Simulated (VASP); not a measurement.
Given:

```xyz
1
Lattice="-2.2101 2.2101 2.2101 2.2101 -2.2101 2.2101 2.2101 2.2101 -2.2101" Properties=species:S:1:pos:R:3 pbc="T T T"
Eu     0.0000     0.0000     0.0000
```

Computed with PBE GGA, VASP's PBE PAW potentials (set 64) (plane waves; VASP). Numerical set-up: 300 eV cut-off, 11×11×11 Γ-centred mesh, Gaussian smearing of 0.20 eV, potentials Eu.

At this cut-off the stress carries a Pulay error, which pulls relaxed volumes low. The run is ferromagnetic, the only order that a one-atom cell can hold; real europium orders in a spin spiral at low temperature.

Q: Estimate the cell moment, energy per atom (σ→0), pressure, band gap (on the k-mesh) with the smallest direct gap where there is one.

A: 
```
Property                                                    Result
------------------------  ----------------------------------------
band gap (on the k-mesh)  none (metal, semimetal or under 0.01 eV)
cell moment                                                7.29 μB
energy per atom (σ→0)                              -11.370 eV/atom
pressure                                                 -2.39 GPa
```

Q: Give the moment on each site (PAW-sphere projection).

A: 
| site | moment (μB) |
|---|---|
| Eu1 | 6.68 |

The absolute energy has meaning only against runs of the same code, potentials and settings.

The structure comes from a computed database's Eu entry; how it stands against other phases isn't given here. The cell was not relaxed at this level.
